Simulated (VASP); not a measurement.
# NiMoIrPdW (P3m1) in VASP: further runs

The runs below take NiMoIrPdW through single point, with PBE, PBE+D3(BJ).

All numbers are computed with VASP 6.6.1; they aren't measurements. Logs are shortened: lines on timing, memory, paths and dates and some standing lists are left out, and cuts for length are marked.

**1. The cell of the first run**

It takes space group P3m1 (No. 156, trigonal). Conventional cell: a = 4.086 Å, b = 4.086 Å, c = 5.341 Å, α = 90.00°, β = 90.00°, γ = 120.00°. Within 3.1 Å of Ni (site symmetry 3m) lie 3 W at 2.36 Å and 3 Ir at 2.69 Å and 3 Pd at 2.76 Å. Within 3.4 Å of Mo (site symmetry 3m) lie 2 W at 2.49 to 2.85 Å and 3 Ir at 2.61 Å and 3 Pd at 2.79 Å and 3 Ni at 3.38 Å. Pd (site symmetry 3m) has 2 Ir at 2.61 to 2.73 Å and 3 W at 2.72 Å and 3 Ni at 2.76 Å and 3 Mo at 2.79 Å within 3.4 Å. Within 3.4 Å of Ir (site symmetry 3m) lie 2 Pd at 2.61 to 2.73 Å and 3 Mo at 2.61 Å and 3 Ni at 2.69 Å and 3 W at 2.73 Å. W (site symmetry 3m) has 3 Ni at 2.36 Å and 2 Mo at 2.49 to 2.85 Å and 3 Pd at 2.72 Å and 3 Ir at 2.73 Å within 3.1 Å.

**2. Single point, PBE, collinear spin, ferromagnetic start**

The input, INCAR:

```
SYSTEM = NiMoIrPdW
ALGO     = Fast           ! electronic algorithm
EDIFF    = 1E-6           ! SCF threshold, eV
ENCUT    = 520            ! plane-wave cutoff, eV
GGA      = PE             ! functional
ISIF     = 2              ! what is computed and relaxed
ISMEAR   = -1             ! smearing method
ISPIN    = 2              ! spin polarisation
LASPH    = .TRUE.         ! aspherical terms in the spheres
LCHARG   = .FALSE.        ! write CHGCAR
LMAXMIX  = 4              ! l up to which the mixer works
LORBIT   = 11             ! projections on sites
LREAL    = .FALSE.        ! projectors in reciprocal space
LWAVE    = .FALSE.        ! write WAVECAR
MAGMOM   = 1 1 0 0.6 0    ! initial moments
NBANDS   = 40             ! bands
NELM     = 150            ! most SCF steps
PREC     = Accurate       ! precision mode
SIGMA    = 0.05           ! smearing width, eV
```

The input, KPOINTS:

```
k-points
0
G
  5 5 4
  0 0 0
```

The input, POSCAR:

```
NiMoIrPdW
1.0
    4.0858866528      0.0000000000      0.0000000000
   -2.0429433264      3.5384816383      0.0000000000
    0.0000000000      0.0000000000      5.3408673634
Ni Mo Pd Ir W
1 1 1 1 1
Direct
    0.0000000000      0.0000000000      0.0140351604
    0.6666666667      0.3333333333      0.4668144959
    0.3333333333      0.6666666667      0.7459241796
    0.3333333333      0.6666666667      0.2571671184
    0.6666666667      0.3333333333      1.0004990457
```

Potentials or basis: VASP PAW PBE potentials, release 64 (Ni, Mo_sv, Pd, Ir, W_sv).

Launch:

```
> cat potpaw_PBE.64/Ni/POTCAR potpaw_PBE.64/Mo_sv/POTCAR potpaw_PBE.64/Pd/POTCAR potpaw_PBE.64/Ir/POTCAR potpaw_PBE.64/W_sv/POTCAR > POTCAR
> mpirun -np 1 vasp_std > vasp.out
```

OUTCAR:

```text
SYSTEM = NiMoIrPdW
   EDIFF = 1E-6
   ENCUT = 520
   GGA = PE
   ISIF = 2
   ISMEAR = -1
   ISPIN = 2
   LASPH = .TRUE.
   LORBIT = 11
   LREAL = .FALSE.
   NELM = 150
   PREC = Accurate

 ion  position               nearest neighbor table
   1  0.000  0.000  0.014-   5 2.36   5 2.36   5 2.36   4 2.69   4 2.69   4 2.69   3 2.76   3 2.76
                             3 2.76
   2  0.667  0.333  0.467-   5 2.49   4 2.61   4 2.61   4 2.61   3 2.79   3 2.79   3 2.79   5 2.85

   3  0.333  0.667  0.746-   4 2.61   5 2.72   5 2.72   5 2.72   4 2.73   1 2.76   1 2.76   1 2.76
                             2 2.79   2 2.79   2 2.79
   4  0.333  0.667  0.257-   3 2.61   2 2.61   2 2.61   2 2.61   1 2.69   1 2.69   1 2.69   5 2.73
                             5 2.73   5 2.73   3 2.73
   5  0.667  0.333  0.000-   1 2.36   1 2.36   1 2.36   2 2.49   3 2.72   3 2.72   3 2.72   4 2.73
                             4 2.73   4 2.73   2 2.85

  LATTYP: Found a hexagonal cell.
 ALAT       =     4.0858866528
 C/A-ratio  =     1.3071501530

  Lattice vectors:

 A1 = (   4.0858866528,   0.0000000000,   0.0000000000)
 A2 = (  -2.0429433264,   3.5384816383,   0.0000000000)
 A3 = (   0.0000000000,   0.0000000000,   5.3408673634)

Analysis of symmetry for initial positions (statically):
=====================================================================
 Subroutine PRICEL returns:
 Original cell was already a primitive cell.

 Routine SETGRP: Setting up the symmetry group for a
 hexagonal supercell.

 Subroutine GETGRP returns: Found  6 space group operations
 (whereof  6 operations were pure point group operations)
 out of a pool of 24 trial point group operations.

The static configuration has the point symmetry C_3v.

Analysis of symmetry for dynamics (positions and initial velocities):
=====================================================================
 Subroutine PRICEL returns:
 Original cell was already a primitive cell.

 Routine SETGRP: Setting up the symmetry group for a
 hexagonal supercell.

 Subroutine GETGRP returns: Found  6 space group operations
 (whereof  6 operations were pure point group operations)
 out of a pool of 24 trial point group operations.

The dynamic configuration has the point symmetry C_3v.

Analysis of structural, dynamic, and magnetic symmetry:
=====================================================================
 Subroutine PRICEL returns:
 Original cell was already a primitive cell.

 Routine SETGRP: Setting up the symmetry group for a
 hexagonal supercell.

 Subroutine GETGRP returns: Found  6 space group operations
 (whereof  6 operations were pure point group operations)
 out of a pool of 24 trial point group operations.

The overall configuration has the point symmetry C_3v.

 Subroutine INISYM returns: Found  6 space group operations
 (whereof  6 operations are pure point group operations),
 and found     1 'primitive' translations

----------------------------------------------------------------------------------------

                                     Primitive cell

  volume of cell :      77.2174

  direct lattice vectors                    reciprocal lattice vectors
     4.085886653  0.000000000  0.000000000     0.244744920  0.141303545  0.000000000
    -2.042943326  3.538481638  0.000000000     0.000000000  0.282607090  0.000000000
     0.000000000  0.000000000  5.340867363     0.000000000  0.000000000  0.187235505

  length of vectors
     4.085886653  4.085886653  5.340867363     0.282607090  0.282607090  0.187235505

  position of ions in fractional coordinates (direct lattice)
     0.000000000  0.000000000  0.014035160
     0.666666667  0.333333333  0.466814496
     0.333333333  0.666666667  0.745924180
     0.333333333  0.666666667  0.257167118
     0.666666667  0.333333333  0.000499046

  ion indices of the primitive-cell ions
   primitive index   ion index
                 1           1
                 2           2
                 3           3
                 4           4
                 5           5

[... 29 lines left out ...]
  0.200000 -0.000000  0.000000      6.000000
  0.400000 -0.000000  0.000000      6.000000
  0.200000  0.200000  0.000000      6.000000
  0.400000  0.200000  0.000000      6.000000
  0.000000  0.000000  0.250000      2.000000
[... 9 lines left out ...]
  0.200000  0.200000  0.500000      6.000000
  0.400000  0.200000  0.500000      6.000000
   k-points           NKPTS =     17   k-points in BZ     NKDIM =     17   number of bands    NBANDS=     40
   number of dos      NEDOS =    301   number of ions     NIONS =      5
   total plane-waves  NPLWV =  36000
   dimension x,y,z NGX =    30 NGY =   30 NGZ =   40
   dimension x,y,z NGXF=    60 NGYF=   60 NGZF=   80
   ions per type =               1   1   1   1   1
   NGX,Y,Z   is equivalent  to a cutoff of  12.21, 12.21, 12.45 a.u.
   NGXF,Y,Z  is equivalent  to a cutoff of  24.41, 24.41, 24.90 a.u.
 SYSTEM =  NiMoIrPdW
   PREC   = accura    normal or accurate (medium, high low for compatibility)
   ISTART =      0    job   : 0-new  1-cont  2-samecut
   ICHARG =      2    charge: 1-file 2-atom 10-const
   ISPIN  =      2    spin polarized calculation?
   LNONCOLLINEAR =      F non collinear calculations
   LSORBIT =      F    spin-orbit coupling
   LASPH  =      T    aspherical Exc in radial PAW
   ENCUT  =  520.0 eV  38.22 Ry    6.18 a.u.   7.60  7.60  9.93*2*pi/ulx,y,z
   NELM   =    150;   NELMIN=  2; NELMDL= -5     # of ELM steps
   EDIFF  = 0.1E-05   stopping-criterion for ELM
   LREAL  =      F    real-space projection
   EDIFFG = 0.1E-04   stopping-criterion for IOM
   NSW    =      0    number of steps for IOM
   IBRION =     -1    ionic relax: 0-MD 1-quasi-New 2-CG
   NFREE  =      0    steps in history (QN), initial steepest desc. (CG)
   ISIF   =      2    stress and relaxation
   ISYM   =      2    0-nonsym 1-usesym 2-fastsym
   POTIM  = 0.5000    time-step for ionic-motion
   TEBEG  =    0.0;   TEEND  =   0.0 temperature during run
   PSTRESS=    0.0 pullay stress
   NELECT =      57.0000    total number of electrons
   NUPDOWN=      -1.0000    fix difference up-down
   EMIN   =  10.00;   EMAX   =-10.00  energy-range for DOS
   EFERMI =   0.00;   METHOD = LEGACY
   ISMEAR =    -1;   SIGMA  =   0.05  broadening in eV -4-tet -1-fermi 0-gaus
   EFERMI_NEDOS =   21; number of points for ismear=-14 and -15
   IALGO  =     68    algorithm
   IMIX   =      4    mixing-type and parameters
     AMIX     =   0.40;   BMIX     =  1.00
     AMIX_MAG =   1.60;   BMIX_MAG =  1.00
  volume/ion in A,a.u.               =      15.44       104.22
  Fermi-wavevector in a.u.,A,eV,Ry     =   1.479545  2.795934 29.783869  2.189053
  Thomas-Fermi vector in A             =   2.593689
   LORBIT       =     11    0 simple, 1 ext, 2 COOP (PROOUT), +10 PAW based schemes
   GGA     = PE    functional components
   LHFCALC =     F    Hartree Fock is set to
   AEXX    =    0.0000 exact exchange contribution
   IVDW    =     0    specifies the selected vdW correction
   LEPSILON=     F    determine dielectric tensor
   LRPA    =     F    only Hartree local field effects (RPA)
 spin polarized calculation
 RMM-DIIS sequential band-by-band and
  energy-cutoff  :      520.00
  volume of cell :       77.22
 maximum number of plane-waves:      2108
 NGX is ok and might be reduce to    30
   NGX = 15   NGY = 15   NGZ = 19

 number of electron      56.9999989 magnetization       0.0004466

 number of electron      56.9999989 magnetization      -0.0003267

 Free energy of the ion-electron system (eV)
  ---------------------------------------------------
  ext. energy  EPLUGINS =         0.00000000
  ---------------------------------------------------
  free energy    TOTEN  =       -42.45676475 eV

  energy without entropy =      -42.44254388  energy(sigma->0) =      -42.44965431

 E-fermi :   9.7612     XC(G=0): -12.8519

 val. band max:        9.7536323152   @ k =   0.4000  -0.0000   0.5000
 cond. band min:       9.9299816338   @ k =   0.2000  -0.0000   0.5000
 fundamental gap:      0.1763493186
 Fermi energy:         9.7611628575

 spin component 1

 k-point     1 :       0.0000    0.0000    0.0000
  band No.  band energies     occupation
      1     -64.4431      1.00000
      2     -51.2507      1.00000
      3     -28.8256      1.00000
      4     -28.7091      1.00000
      5     -28.7091      1.00000
      6     -25.3878      1.00000
[... 720 lines left out ...]
     39      15.9452      0.00000
     40      20.9832      0.00000
 Fermi energy:         9.7611628575

 spin component 2

 k-point     1 :       0.0000    0.0000    0.0000
  band No.  band energies     occupation
      1     -64.4430      1.00000
      2     -51.2507      1.00000
      3     -28.8256      1.00000
      4     -28.7090      1.00000
      5     -28.7090      1.00000
      6     -25.3878      1.00000
[... 720 lines left out ...]
     39      15.9452      0.00000
     40      20.9692      0.00000

------------------------ aborting loop because EDIFF is reached ----------------------------------------

  FORCE on cell =-STRESS in cart. coord.  units (eV):
  Direction    XX          YY          ZZ          XY          YZ          ZX
  --------------------------------------------------------------------------------------
  -------------------------------------------------------------------------------------
  Total        5.0253584      5.0253584      4.9889333     -0.0000000     -0.0000000      0.0000000
  in kB      104.2707663    104.2707663    103.5149866     -0.0000000     -0.0000000      0.0000000
  external PRESSURE =     104.0188397 kB  Pullay stress =       0.0000000 kB

 VOLUME and BASIS-vectors are now :
 -----------------------------------------------------------------------------
  energy-cutoff  :      520.00
  volume of cell :       77.22
      direct lattice vectors                 reciprocal lattice vectors
     4.085886653  0.000000000  0.000000000     0.244744920  0.141303545  0.000000000
    -2.042943326  3.538481638  0.000000000     0.000000000  0.282607090  0.000000000
     0.000000000  0.000000000  5.340867363     0.000000000  0.000000000  0.187235505

 POSITION                                       TOTAL-FORCE (eV/Angst)
 -----------------------------------------------------------------------------------
      0.00000      0.00000      0.07496        -0.000000     -0.000000      0.002285
      2.04294      1.17949      2.49319        -0.000000     -0.000000      0.046424
     -0.00000      2.35899      3.98388        -0.000000     -0.000000     -0.017976
     -0.00000      2.35899      1.37350         0.000000     -0.000000      0.010415
      2.04294      1.17949      0.00267         0.000000      0.000000     -0.041148
 -----------------------------------------------------------------------------------
    total drift:                                0.000003     -0.000000     -0.001224

  FREE ENERGIE OF THE ION-ELECTRON SYSTEM (eV)
  ---------------------------------------------------
  free  energy   TOTEN  =       -42.4567647453 eV

  energy  without entropy=      -42.4425438780  energy(sigma->0) =      -42.44965431

 total charge

# of ion       s       p       d       tot
------------------------------------------
    1        0.551   0.566   8.414   9.531
    2        2.359   6.142   3.941  12.443
    3        0.606   0.653   8.441   9.700
    4        0.768   0.739   7.016   8.523
    5        2.451   6.334   3.379  12.165
--------------------------------------------------
tot          6.736  14.434  31.191  52.361

 magnetization (x)

# of ion       s       p       d       tot
------------------------------------------
    1       -0.000   0.000  -0.000  -0.000
    2       -0.000   0.000  -0.000  -0.000
    3        0.000  -0.000   0.000   0.000
    4        0.000  -0.000   0.000   0.000
    5        0.000   0.000   0.000   0.000
--------------------------------------------------
tot          0.000   0.000  -0.000  -0.000
```

Wall time 88 s (1 thread of Intel Xeon Platinum 8488C (Sapphire Rapids), shared host); peak memory 0.27 GiB.

Results:

* Free energy: -42.4568 eV
* Pressure: 10.4 GPa
* Largest force: 0.046 eV/Å
* Net moment: 0.00 μB per cell
* Valence electrons inside the program's atomic spheres: Ni 9.53; Mo 12.44; Pd 9.70; Ir 8.52; W 12.16

Forces on the atoms (eV/Å):
```
Ni   0.000  0.000  0.002
Mo   0.000  0.000  0.046
Pd   0.000  0.000 -0.018
Ir   0.000  0.000  0.010
W    0.000  0.000 -0.041
```

Stress tensor (GPa, compression positive):
```
10.43  0.00  0.00
 0.00 10.43  0.00
 0.00  0.00 10.35
```

Levels at points of the mesh, in eV from the Fermi level:
Spin up:
```
           k point  band 24  band 25  band 26  band 27  band 28  band 29  band 30  band 31  band 32  band 33
(0.00, 0.00, 0.00)    -1.78    -1.78    -1.50    -1.50    -0.79     0.89     0.89     2.12     2.12     2.54
(0.00, 0.00, 0.50)    -1.48    -1.48    -0.45    -0.45    -0.26     0.42     0.65     0.65     1.68     1.68
```
Spin down:
| k point | band 25 | band 26 | band 27 | band 28 | band 29 | band 30 | band 31 | band 32 |
| --- | --- | --- | --- | --- | --- | --- | --- | --- |
| (0.00, 0.00, 0.00) | -1.78 | -1.50 | -1.50 | -0.79 | 0.89 | 0.89 | 2.12 | 2.12 |
| (0.00, 0.00, 0.50) | -1.48 | -0.45 | -0.45 | -0.26 | 0.42 | 0.65 | 0.65 | 1.68 |

Caveat: the cell stands under pressure; the moments typed at the start vanished in this run; spin-orbit coupling is left out, which moves the levels of the heavy elements.

(Continued in part 2 of 3.)
